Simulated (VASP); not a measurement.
A convergence study with VASP on CdS (zinc blende): one setting is varied, all else stays as given below, so the limit is that of these other settings.

```
CdS
1.0
    0.00000     2.91000     2.91000
    2.91000     0.00000     2.91000
    2.91000     2.91000     0.00000
Cd S
1 1
Direct
  0.00000   0.00000   0.00000
  0.25000   0.25000   0.25000
```

These are LDA (Ceperley-Alder, Perdew-Zunger), VASP's LDA PAW potentials (set 64) (plane waves; VASP) values and carry that method's errors. The Γ modes leave out LO–TO splitting, so the highest one is the transverse optical mode; the longitudinal one lies higher. The tightest run used: 600 eV cut-off, 7×7×7 Γ-centred mesh, Gaussian smearing of 0.010 eV, potentials Cd S.

```tsv
setting	mean ε∞	highest Γ mode (cm⁻¹)	plane waves
ENCUT = 200	7.99	232.5	331
ENCUT = 300	8.11	234.2	592
ENCUT = 400	8.08	234.1	911
```

### Question
These are the cheaper rows. Estimate the results at ENCUT = 600, and how far the last row shown lies from them.

### Answer

```
quantity               tightest run  last row shown is off by
---------------------  ------------  ------------------------
mean ε∞                        8.06                      0.01
highest Γ mode (cm⁻¹)         234.1                       0.0
```

The compound is CdS in the zinc blende structure, a metastable form; wurtzite is the usual one. The cell was not relaxed at this level. The differences were taken before rounding. With a small direct gap at Γ, ε∞ also depends on the k-mesh, which was not varied here, so 8.06 is converged in cut-off only.
